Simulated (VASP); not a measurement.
All values below come from PBEsol GGA, VASP's PBE PAW potentials (set 64) (plane waves; VASP).

VASP input:

KPOINTS:
```
Regular mesh
0
gamma
10 10 10
0 0 0
```

**POSCAR**
```
AlN
1
   -0.0000000000     2.1710847113     2.1710847113
    2.1710847113     0.0000000000     2.1710847113
    2.1710847113     2.1710847113    -0.0000000000
Al N
1 1
Direct
  0.0000000000   0.0000000000   0.0000000000
  0.2500000000   0.2500000000   0.2500000000
```

**INCAR**
```
# general
SYSTEM   =  AlN
PREC     =  Accurate
ENCUT    =  620
LREAL    =  .FALSE.
LASPH    =  .TRUE.

# electronic loop
EDIFF    =  1E-6
NELM     =  100
ALGO     =  Normal

# smearing
ISMEAR   =  0
SIGMA    =  0.05

# functional
GGA      =  PS

# ions
IBRION   =  2
NSW      =  40
ISIF     =  3
EDIFFG   =  -0.02
PSTRESS  =  50

# output
LWAVE    =  .FALSE.
LCHARG   =  .FALSE.
```

POTCAR, in this order: Al N (PBE.64 set). Program: vasp_std.

Q: What does the run give for the energy per atom (σ→0, without the pressure–volume term) and band gap (on the k-mesh)?

A: 
```
Property                          Result
------------------------  --------------
energy per atom (σ→0)     -7.803 eV/atom
band gap (on the k-mesh)         3.20 eV
```

**OSZICAR**
```
...
DAV:   6    -0.156535671394E+02    0.22205E+01   -0.12317E+01   888   0.239E+01    0.295E+00
DAV:   7    -0.156232239710E+02    0.30343E-01   -0.10350E-01   800   0.322E+00    0.196E+00
DAV:   8    -0.156057457011E+02    0.17478E-01   -0.18734E-02   864   0.193E+00    0.384E-01
DAV:   9    -0.156055193003E+02    0.22640E-03   -0.65558E-04  1064   0.220E-01    0.202E-01
DAV:  10    -0.156055653607E+02   -0.46060E-04   -0.11710E-04   856   0.956E-02    0.513E-02
DAV:  11    -0.156055636281E+02    0.17326E-05   -0.38266E-06   904   0.183E-02    0.954E-03
DAV:  12    -0.156055637746E+02   -0.14643E-06   -0.19377E-07   440   0.520E-03
   1 F= -.14966830E+02 E0= -.14966830E+02  d E =-.149668E+02
```

The compound is AlN in the zinc blende structure, a metastable form; wurtzite is the usual one. It was relaxed first under an external pressure of 5 GPa. With PSTRESS set, F and E0 in the last line of OSZICAR include the pressure–volume term, so they are enthalpies; the energy per atom in the table leaves that term out.
